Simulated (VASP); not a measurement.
Elastic constants (GPa) of a crystal from PBEsol GGA, VASP's PBE PAW potentials (set 64) in VASP:

|  | xx | yy | zz | yz | xz | xy |
|---|---|---|---|---|---|---|
| xx | 120.7 | 65.9 | 47.0 | -3.7 | 0.0 | 0.0 |
| yy | 65.9 | 120.7 | 47.0 | 3.7 | 0.0 | 0.0 |
| zz | 47.0 | 47.0 | 83.2 | 0.0 | 0.0 | 0.0 |
| yz | -3.7 | 3.7 | 0.0 | 30.9 | 0.0 | 0.0 |
| xz | 0.0 | 0.0 | 0.0 | 0.0 | 30.9 | -3.7 |
| xy | 0.0 | 0.0 | 0.0 | 0.0 | -3.7 | 27.4 |

Finite-difference elastic constants of metals are sensitive to mesh and smearing; shear constants can be off by tens of GPa.

Q: Work out the Voigt, Reuss and Hill moduli, Young's modulus and Poisson's ratio.

A: All eigenvalues are positive (smallest 25.1 GPa), so the crystal is stable. K_V = (C11+C22+C33+2(C12+C13+C23))/9 = (324.6 + 2×159.9)/9 = 71.6 GPa; G_V = (324.6 − 159.9 + 3×89.2)/15 = 28.8 GPa. From the compliances, K_R = 67.3 GPa and G_R = 28.0 GPa. Hill: K = 69.5 GPa, G = 28.4 GPa, E = 9KG/(3K+G) = 75.0 GPa, ν = (3K−2G)/(2(3K+G)) = 0.320. K/G = 2.45, above Pugh's 1.75; universal anisotropy A^U = 0.21.

Q: With a density of 8.41 g/cm³, what are the mean sound speeds?

A: v_l = √((K+4G/3)/ρ) = 3.57 km/s and v_t = √(G/ρ) = 1.84 km/s. The crystal is Te$_{2}$Pd (space group P-3m1), trigonal.

The structure comes from a measured Te2Pd entry (P-3m1) of the Crystallography Open Database, whose conditions weren't checked. It was relaxed first.
